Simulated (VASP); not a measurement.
Calculation: PBEsol GGA, VASP's PBE PAW potentials (set 64) (plane waves; VASP).

A VASP calculation is set up with these files.

**KPOINTS**
```
kpoints
0
Gamma
9 9 1
0 0 0
```

POSCAR:
```
W(100) slab
1
    3.1572110113     0.0000000000     0.0000000000
    0.0000000000     3.1572110113     0.0000000000
    0.0000000000     0.0000000000    24.4583941637
W
6
Direct
  0.5000000000   0.0000000000   0.3451027395
  0.0000000000   0.5000000000   0.4022266809
  0.5000000000   0.0000000000   0.4683170142
  0.0000000000   0.5000000000   0.5316829858
  0.5000000000   1.0000000000   0.5977733191
  0.0000000000   0.5000000000   0.6548972605
```

### INCAR
```
SYSTEM = W(100) slab
PREC = Normal
ENCUT = 400
EDIFF = 1E-6
NELM = 100
ALGO = Normal
LREAL = .FALSE.
LASPH = .TRUE.
ISMEAR = 1
SIGMA = 0.1
GGA = PS
LMAXMIX = 6
LWAVE = .FALSE.
LCHARG = .FALSE.
NELMIN = 4
LDIPOL = .TRUE.
IDIPOL = 3
DIPOL = 0.5 0.5 0.5
LVHAR = .TRUE.
LORBIT = 11
```

POTCAR, in this order: W_sv (PBE.64 set). Program: vasp_std. Read from the step before: WAVECAR.

Output of the run:

OUTCAR:
```
 ion  position               nearest neighbor table
   1  0.500  0.000  0.345-   2 2.63   2 2.63   2 2.63   2 2.63   3 3.01
   2  0.000  0.500  0.402-   1 2.63   1 2.63   1 2.63   1 2.63   3 2.76   3 2.76   3 2.76   3 2.76
                             4 3.17
   3  0.500  0.000  0.468-   4 2.72   4 2.72   4 2.72   4 2.72   2 2.76   2 2.76   2 2.76   2 2.76
                             1 3.01   5 3.17
   4  0.000  0.500  0.532-   3 2.72   3 2.72   3 2.72   3 2.72   5 2.76   5 2.76   5 2.76   5 2.76
                             6 3.01   2 3.17
   5  0.500  0.000  0.598-   6 2.63   6 2.63   6 2.63   6 2.63   4 2.76   4 2.76   4 2.76   4 2.76
                             3 3.17
   6  0.000  0.500  0.655-   5 2.63   5 2.63   5 2.63   5 2.63   4 3.01
  LATTYP: Found a simple tetragonal cell.
 ALAT       =     3.1572110113
 C/A-ratio  =     7.7468354431
 Subroutine PRICEL returns:
 Original cell was already a primitive cell.
 Subroutine GETGRP returns: Found 16 space group operations
The static configuration has the point symmetry D_2d.
 The point group associated with its full space group is D_4h.
The dynamic configuration has the point symmetry D_2d.
 Subroutine INISYM returns: Found 16 space group operations
 Subroutine IBZKPT returns following result:
 Found     15 irreducible k-points:

 Following reciprocal coordinates:
            Coordinates               Weight
  0.000000  0.000000  0.000000      1.000000
  0.111111  0.000000  0.000000      4.000000
  0.222222  0.000000  0.000000      4.000000
  0.333333  0.000000  0.000000      4.000000
  0.444444  0.000000  0.000000      4.000000
  0.111111  0.111111  0.000000      4.000000
  0.222222  0.111111  0.000000      8.000000
  0.333333  0.111111  0.000000      8.000000
  0.444444  0.111111  0.000000      8.000000
  0.222222  0.222222  0.000000      4.000000
  0.333333  0.222222  0.000000      8.000000
  0.444444  0.222222  0.000000      8.000000
  0.333333  0.333333  0.000000      4.000000
  0.444444  0.333333  0.000000      8.000000
  0.444444  0.444444  0.000000      4.000000
   k-points           NKPTS =     15   k-points in BZ     NKDIM =     15   number of bands    NBANDS=     50
   number of dos      NEDOS =    301   number of ions     NIONS =      6
   total plane-waves  NPLWV =  30720
   dimension x,y,z NGX =    16 NGY =   16 NGZ =  120
   dimension x,y,z NGXF=    32 NGYF=   32 NGZF=  240
   ions per type =               6
   PREC   = normal    normal or accurate (medium, high low for compatibility)
   ISTART =      1    job   : 0-new  1-cont  2-samecut
   ICHARG =      0    charge: 1-file 2-atom 10-const
   ISPIN  =      1    spin polarized calculation?
   LNONCOLLINEAR =      F non collinear calculations
   LSORBIT =      F    spin-orbit coupling
   INIWAV =      1    electr: 0-lowe 1-rand  2-diag
   ENCUT  =  400.0 eV  29.40 Ry    5.42 a.u.   5.15  5.15 39.89*2*pi/ulx,y,z
   NELM   =    100;   NELMIN=  4; NELMDL=  0     # of ELM steps
   EDIFF  = 0.1E-05   stopping-criterion for ELM
   LREAL  =      F    real-space projection
   NLSPLINE    = F    spline interpolate recip. space projectors
   LMAXMIX     =    6 max onsite mixed and CHGCAR
   VOSKOWN=      0    Vosko Wilk Nusair interpolation
   EDIFFG = 0.1E-04   stopping-criterion for IOM
   NSW    =      0    number of steps for IOM
   NBLOCK =      1;   KBLOCK =      1    inner block; outer block
   IBRION =     -1    ionic relax: 0-MD 1-quasi-New 2-CG
   NFREE  =      0    steps in history (QN), initial steepest desc. (CG)
   ISIF   =      2    stress and relaxation
   ISYM   =      2    0-nonsym 1-usesym 2-fastsym
   TEIN   =    0.0    initial temperature
   TEBEG  =    0.0;   TEEND  =   0.0 temperature during run
   SMASS  =  -3.00    Nose mass-parameter (am)
   PSTRESS=    0.0 pullay stress
   NELECT =      84.0000    total number of electrons
   EFERMI =   0.00;   METHOD = LEGACY
   ISMEAR =     1;   SIGMA  =   0.10  broadening in eV -4-tet -1-fermi 0-gaus
...
```

### OSZICAR
```
       N       E                     dE             d eps       ncg     rms          rms(c)
DAV:   1    -0.774214550375E+02   -0.77421E+02   -0.67259E-05  1860   0.554E-02    0.129E-02
DAV:   2    -0.774214562975E+02   -0.12600E-05   -0.16119E-04  1790   0.966E-02    0.209E-02
DAV:   3    -0.774214467756E+02    0.95219E-05   -0.55923E-05  1674   0.636E-02    0.599E-03
DAV:   4    -0.774214459077E+02    0.86792E-06   -0.61269E-06  1484   0.213E-02
   1 F= -.77421446E+02 E0= -.77420717E+02  d E =-.218788E-02
```

**OUTCAR**
```
------------------------ aborting loop because EDIFF is reached ----------------------------------------
  FORCE on cell =-STRESS in cart. coord.  units (eV):
  Direction    XX          YY          ZZ          XY          YZ          ZX
  --------------------------------------------------------------------------------------
  Total       -4.1468141     -4.1468141     -0.0922720      0.0000000      0.0000000     -0.0000000
  in kB      -27.2514738    -27.2514738     -0.6063808      0.0000000      0.0000000     -0.0000000
  external PRESSURE =     -18.3697761 kB  Pullay stress =       0.0000000 kB
  volume of cell :      243.80
      direct lattice vectors                 reciprocal lattice vectors
     3.157211011  0.000000000  0.000000000     0.316735244  0.000000000  0.000000000
     0.000000000  3.157211011  0.000000000     0.000000000  0.316735244  0.000000000
     0.000000000  0.000000000 24.458394164     0.000000000  0.000000000  0.040885759
 POSITION                                       TOTAL-FORCE (eV/Angst)
 -----------------------------------------------------------------------------------
      1.57861      0.00000      8.44066         0.000000     -0.000000     -0.004098
      0.00000      1.57861      9.83782         0.000000      0.000000      0.000254
      1.57861      0.00000     11.45428         0.000000      0.000000      0.015253
      0.00000      1.57861     13.00411         0.000000     -0.000000     -0.015253
      1.57861      0.00000     14.62058         0.000000      0.000000     -0.000254
      0.00000      1.57861     16.01774         0.000000      0.000000      0.004098
 -----------------------------------------------------------------------------------
    total drift:                                0.000000      0.000000      0.000000
  FREE ENERGIE OF THE ION-ELECTRON SYSTEM (eV)
  ---------------------------------------------------
  free  energy   TOTEN  =       -77.4214459077 eV

  energy  without entropy=      -77.4192580315  energy(sigma->0) =      -77.42071662

 total charge

# of ion       s       p       d       tot
------------------------------------------
    1        2.418   6.171   3.444  12.032
    2        2.429   6.335   3.440  12.204
    3        2.405   6.336   3.385  12.127
    4        2.405   6.336   3.385  12.127
    5        2.429   6.335   3.440  12.204
    6        2.418   6.171   3.444  12.032
--------------------------------------------------
tot         14.504  37.684  20.537  72.725
```
(Selected blocks of OUTCAR.)

The cell is a thin slab with vacuum, built from W (bcc): (100) face. Its 1×1 surface cell keeps the faces unreconstructed, whereas clean W(100) reconstructs at low temperature.
